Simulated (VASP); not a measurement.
Wanted: the native input for a VASP 6.6.1 run.

```yaml
Task: single point
Functional: PBE
Potentials_or_basis: VASP PAW PBE potentials, release 64 (Cu, F)
Cutoff: 520 eV
k_mesh: 10 × 10 × 10
Occupations: fermi-dirac, width 0.02 eV
Spin: no spin polarisation
Dipole_correction: no
Further_INCAR_settings: ALGO = Normal; EDIFF = 1e-06; NBANDS = 16
```

The structure of CuF lies in POSCAR:

```
CuF
1.0
    2.7936810894      0.0000000000      0.0000000000
    0.0000000000      2.7936810894      0.0000000000
    0.0000000000      0.0000000000      2.7936810894
Cu F
1 1
Direct
    0.0000000000      0.0000000000      0.0000000000
    0.5000000000      0.5000000000      0.5000000000
```

The cell was built by a generator and needn't be a form met in nature.

These files were run (other wordings do the same):

INCAR

```
PREC     = Accurate       # precision mode
ENCUT    = 520            # plane-wave cutoff, eV
EDIFF    = 1E-6           # SCF threshold, eV
ISMEAR   = -1             # smearing method
SIGMA    = 0.02           # smearing width, eV
LREAL    = F              # projectors in reciprocal space
LASPH    = T              # aspherical terms in the spheres
NELM     = 100            # most SCF steps
ALGO     = Normal         # electronic algorithm
ISIF     = 2              # what is computed and relaxed
LWAVE    = F              # write WAVECAR
LCHARG   = F              # write CHGCAR
GGA      = PE             # functional
NBANDS   = 16             # bands
```

KPOINTS

```
Automatic mesh
0
Gamma
  10 10 10
```

Potentials or basis: VASP PAW PBE potentials, release 64 (Cu, F).

Run with:

```bash
$ cat potpaw_PBE.64/Cu/POTCAR potpaw_PBE.64/F/POTCAR > POTCAR
$ mpirun -np 1 vasp_std > vasp.out
```

It gave:

```
Pressure               : -0.1 GPa
Band gap on the k mesh : none (metal or under the smearing width)
```

Caveat: the run has no spin polarisation; semilocal functionals often make such compounds metallic where correlation or magnetic order opens a gap, which also shifts bond lengths.

It took 13 s on 1 thread of Intel(R) Xeon(R) Platinum 8488C (Sapphire Rapids), with other jobs on the host, peak memory 0.15 GiB.
